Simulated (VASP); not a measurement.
All values below come from RPBE GGA, VASP's PBE PAW potentials (set 64) (plane waves; VASP 6.6.1).

Input for VASP

File POSCAR:
```
EuS
1
    0.0000000000     2.9474283794     2.9474283794
    2.9474283794     0.0000000000     2.9474283794
    2.9474283794     2.9474283794     0.0000000000
Eu S
1 1
Direct
  0.0000000000   0.0000000000   0.0000000000
  0.5000000000   0.5000000000   0.5000000000
```

INCAR:
```
# general
SYSTEM  = EuS
PREC    = Accurate
ENCUT   = 520
LREAL   = F   # projection in real space or not
LASPH   = T   # aspherical one-centre terms

# electronic loop
EDIFF   = 1E-7   # SCF stop (eV)
NELM    = 100   # most electronic steps
ALGO    = Normal   # blocked Davidson
LMAXMIX = 6

# smearing
ISMEAR  = 0   # Gaussian
SIGMA   = 0.05   # width (eV)

# functional
GGA     = RP   # RPBE

# ions
ISIF    = 2   # forces and stress, cell fixed

# output
LWAVE   = F
LCHARG  = F
```

### KPOINTS
```
Automatic mesh
0
Gamma
8 8 8
0 0 0
```

POTCAR, in this order: Eu_2 S (PBE.64 set). Program: vasp_std.

What VASP printed:

**OSZICAR**
```
       N       E                     dE             d eps       ncg     rms          rms(c)
DAV:   1     0.743816288801E+02    0.74382E+02   -0.60167E+03   662   0.113E+03
DAV:   2    -0.348974153840E+01   -0.77871E+02   -0.73574E+02   961   0.286E+02
DAV:   3    -0.100552315480E+02   -0.65655E+01   -0.64616E+01   995   0.674E+01
DAV:   4    -0.102195428530E+02   -0.16431E+00   -0.16359E+00  1036   0.865E+00
DAV:   5    -0.102267660473E+02   -0.72232E-02   -0.72194E-02  1061   0.138E+00    0.136E+01
DAV:   6    -0.993574713216E+01    0.29102E+00   -0.87214E-01  1020   0.571E+00    0.956E+00
DAV:   7    -0.996412004106E+01   -0.28373E-01   -0.20308E-01  1105   0.312E+00    0.310E+00
DAV:   8    -0.997124555505E+01   -0.71255E-02   -0.27300E-02   923   0.117E+00    0.121E-01
DAV:   9    -0.997218467813E+01   -0.93912E-03   -0.13619E-03   915   0.325E-01    0.149E-01
DAV:  10    -0.997297538415E+01   -0.79071E-03   -0.14153E-03   764   0.269E-01    0.934E-02
DAV:  11    -0.997296603616E+01    0.93480E-05   -0.14790E-04   972   0.113E-01    0.160E-02
DAV:  12    -0.997296778943E+01   -0.17533E-05   -0.84926E-06   877   0.232E-02    0.197E-02
DAV:  13    -0.997296919891E+01   -0.14095E-05   -0.35438E-06   806   0.154E-02    0.454E-03
DAV:  14    -0.997296934291E+01   -0.14400E-06   -0.12959E-06  1057   0.722E-03    0.232E-03
DAV:  15    -0.997296944004E+01   -0.97132E-07   -0.30977E-08   537   0.157E-03
   1 F= -.99729694E+01 E0= -.99729694E+01  d E =-.156603E-16
```

**OUTCAR**
```
------------------------ aborting loop because EDIFF is reached ----------------------------------------
  FORCE on cell =-STRESS in cart. coord.  units (eV):
  Direction    XX          YY          ZZ          XY          YZ          ZX
  --------------------------------------------------------------------------------------
  Total        0.5328946      0.5328946      0.5328946      0.0000000      0.0000000      0.0000000
  in kB       16.6721688     16.6721688     16.6721688      0.0000000      0.0000000      0.0000000
  external PRESSURE =      16.6721688 kB  Pullay stress =       0.0000000 kB
  volume of cell :       51.21
      direct lattice vectors                 reciprocal lattice vectors
     0.000000000  2.947428379  2.947428379    -0.169639406  0.169639406  0.169639406
     2.947428379  0.000000000  2.947428379     0.169639406 -0.169639406  0.169639406
     2.947428379  2.947428379  0.000000000     0.169639406  0.169639406 -0.169639406
  FREE ENERGIE OF THE ION-ELECTRON SYSTEM (eV)
  ---------------------------------------------------
  free  energy   TOTEN  =        -9.9729694400 eV

  energy  without entropy=       -9.9729694400  energy(sigma->0) =       -9.97296944
```
(Selected blocks of OUTCAR.)

The 4f electrons are frozen in the core of the lanthanide potential, so 4f levels, which can set the real gap, and their magnetism are missing.

The compound is EuS in the rock salt structure. This cell is one point of a volume scan, at 0.97 of the reference volume.
